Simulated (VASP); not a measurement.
Given:

```
BiMnRb
1.0
    4.79249     0.00000     0.00000
    0.00000     4.79249     0.00000
    0.00000     0.00000     8.49948
Rb Mn Bi
2 2 2
Direct
  0.00000   0.50000   0.34253
  0.50000   0.00000   0.65747
  0.00000   0.00000   0.00000
  0.50000   0.50000   0.00000
  0.00000   0.50000   0.81951
  0.50000   0.00000   0.18049
```

The numbers are results of PBEsol GGA, VASP's PBE PAW potentials (set 64) (plane waves; VASP 6.6.1), not measurements. Settings: 400 eV cut-off, 7×7×4 Γ-centred mesh, tetrahedra with Blöchl corrections, potentials Rb_sv Mn_pv Bi_d.

The run has a spin-polarised start. The results are for the ferromagnetic state. Other spin orders were not tried in this run.  Unless said otherwise, spin-orbit coupling is left out, though it shifts the bands of the heavy elements here.

Problem. Predict the cell moment, energy per atom (σ→0), band gap (on the k-mesh) with the smallest direct gap where there is one.

Solution. 
The band gap (on the k-mesh) comes out as none (metal, semimetal or under 0.01 eV) and the cell moment is 9.07 μB. The energy per atom (σ→0) is -4.915 eV/atom.

Problem. Give the moment on each site (PAW-sphere projection).

Solution. 
```json
[
 {"site": "Rb1", "moment (μB)": "0.02"},
 {"site": "Rb2", "moment (μB)": "0.02"},
 {"site": "Mn3", "moment (μB)": "4.02"},
 {"site": "Mn4", "moment (μB)": "4.02"},
 {"site": "Bi5", "moment (μB)": "-0.03"},
 {"site": "Bi6", "moment (μB)": "-0.03"}
]
```

The absolute energy has meaning only against runs of the same code, potentials and settings.

The structure comes from a computed database's RbMnBi entry (P4/nmm); how it stands against other phases isn't given here. It was relaxed first, which changed the volume by -7 %.
